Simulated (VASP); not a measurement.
Consider the following.

```
KCl
1.0
    0.00000     3.12560     3.12560
    3.12560     0.00000     3.12560
    3.12560     3.12560     0.00000
K Cl
1 1
Direct
  0.00000   0.00000   0.00000
  0.50000   0.50000   0.50000
```

Level of theory: PBEsol GGA, VASP's PBE PAW potentials (set 64) (plane waves; VASP). Settings: 480 eV cut-off, 8×8×8 Γ-centred mesh, Gaussian smearing of 0.050 eV, potentials K_sv Cl.

Each relaxation starts from this cell; other phases were not tried.

Problem. The cell is relaxed at 1 GPa. What happens?

Solution. The volume per atom goes from 30.54 to 29.11 Å³ (-4.7 %), and the cell becomes a = b = c = 6.152 Å, α = β = γ = 90.00°, space group Fm-3m. The gap on the mesh goes from 5.09 to 5.25 eV.

Problem. The cell is relaxed at 15 GPa. What happens?

Solution. The volume per atom goes from 30.54 to 21.62 Å³ (-29.2 %), and the cell becomes a = b = c = 5.572 Å, α = β = γ = 90.00°, space group Fm-3m. The gap on the mesh goes from 5.09 to 5.65 eV.

Failed runs are left out, and for metals the shear rows, which the mesh's noise covers.

The compound is KCl in the rock salt structure.
